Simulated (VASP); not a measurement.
All values below come from optB86b-vdW, VASP's PBE PAW potentials (set 64) (plane waves; VASP 6.6.1).

VASP ran on this input.

**KPOINTS**
```
k-points along high-symmetry lines
15
Line-mode
Reciprocal
  0.000000   0.000000   0.000000 ! GAMMA
  0.500000  -0.500000   0.500000 ! H

  0.500000  -0.500000   0.500000 ! H
  0.000000   0.000000   0.500000 ! N

  0.000000   0.000000   0.500000 ! N
  0.000000   0.000000   0.000000 ! GAMMA

  0.000000   0.000000   0.000000 ! GAMMA
  0.250000   0.250000   0.250000 ! P

  0.250000   0.250000   0.250000 ! P
  0.500000  -0.500000   0.500000 ! H

  0.250000   0.250000   0.250000 ! P
  0.000000   0.000000   0.500000 ! N
```

### POSCAR
```
V
2.5728740
 -0.5773502211   0.5773502211   0.5773502211
  0.5773502211  -0.5773502211   0.5773502211
  0.5773502211   0.5773502211  -0.5773502211
V
1
Direct
  0.0000000000   0.0000000000   0.0000000000
```

**INCAR**
```
AGGAC  =  0.0
PREC  =  Accurate
SIGMA  =  0.05   ! width (eV)
LMAXMIX  =  4   ! l cut-off of mixed one-centre charges
LORBIT  =  11   ! lm-projected
ISMEAR  =  0
SYSTEM  =  V
LASPH  =  T   ! aspherical one-centre terms
LUSE_VDW  =  T
NELM  =  100   ! most electronic steps
LREAL  =  F   ! projection in real space or not
ENCUT  =  520   ! plane-wave cut-off (eV)
LWAVE  =  F
EDIFF  =  1E-7   ! SCF stop (eV)
PARAM2  =  1.0
ICHARG  =  11
PARAM1  =  0.1234
ALGO  =  Normal   ! blocked Davidson
GGA  =  MK
LCHARG  =  F
```

POTCAR, in this order: V_sv (PBE.64 set). Program: vasp_std. Read from the step before: CHGCAR.

Output

OSZICAR:
```
       N       E                     dE             d eps       ncg     rms          rms(c)
DAV:   1     0.897950788976E+02    0.89795E+02   -0.75330E+03  1800   0.145E+03
DAV:   2    -0.556882247734E+01   -0.95364E+02   -0.93517E+02  1850   0.369E+02
DAV:   3    -0.694257485460E+01   -0.13738E+01   -0.13508E+01  1844   0.524E+01
DAV:   4    -0.695047318857E+01   -0.78983E-02   -0.78932E-02  1882   0.428E+00
DAV:   5    -0.695057432303E+01   -0.10113E-03   -0.10113E-03  1872   0.464E-01
DAV:   6    -0.695057684526E+01   -0.25222E-05   -0.25221E-05  1868   0.668E-02
DAV:   7    -0.695057692653E+01   -0.81275E-07   -0.81992E-07  1784   0.105E-02
   1 F= -.69505769E+01 E0= -.69467771E+01  d E =-.759975E-02
```

### OUTCAR
```
 val. band max:       10.3269991975   @ k =   0.0000   0.0000   0.0357

 cond. band min:      10.3312278181   @ k =   0.0000   0.0000   0.0000



 k-point     1 :       0.0000    0.0000    0.0000
  band No.  band energies     occupation
      1     -53.5619      2.00000
      2     -26.9294      2.00000
      3     -26.9294      2.00000
      4     -26.9294      2.00000
      5       3.3290      2.00000
      6      10.3312      0.96389
      7      10.3312      0.96389
      8      10.3312      0.96386
      9      12.4173      0.00000
     10      12.4173      0.00000

 k-point     2 :       0.0357   -0.0357    0.0357
  band No.  band energies     occupation
      1     -53.5564      2.00000
      2     -26.9475      2.00000
      3     -26.9373      2.00000
      4     -26.9373      2.00000
      5       3.4353      2.00000
      6      10.3238      1.12997
      7      10.3238      1.12995
      8      10.3692      0.26294
      9      12.3309      0.00000
     10      12.4495      0.00000

 k-point     3 :       0.0714   -0.0714    0.0714
  band No.  band energies     occupation
      1     -53.5403      2.00000
      2     -26.9995      2.00000
      3     -26.9605      2.00000
      4     -26.9605      2.00000
      5       3.7476      2.00000
      6      10.3078      1.46211
      7      10.3078      1.46209
      8      10.4819      0.00002
      9      12.0789      0.00000
     10      12.5423      0.00000

 k-point     4 :       0.1071   -0.1071    0.1071
  band No.  band energies     occupation
      1     -53.5147      2.00000
      2     -27.0783      2.00000
      3     -26.9983      2.00000
      4     -26.9983      2.00000
      5       4.2456      2.00000
      6      10.2998      1.60116
      7      10.2998      1.60115
      8      10.6653      0.00000
      9      11.6815      0.00000
     10      12.6847      0.00000

 k-point     5 :       0.1429   -0.1429    0.1429
  band No.  band energies     occupation
...
```

The density is held fixed in this step, so its total energy and stress have no physical meaning. The occupations are filled over the k-points of the path alone, not over a full mesh, so they don't give the true Fermi level. V is a metal: the printed band maximum and minimum don't mark a gap.

The compound is V in the bcc structure. It was relaxed first, which changed the volume by -6 %. The run is not spin-polarised, so no magnetic state was tried.
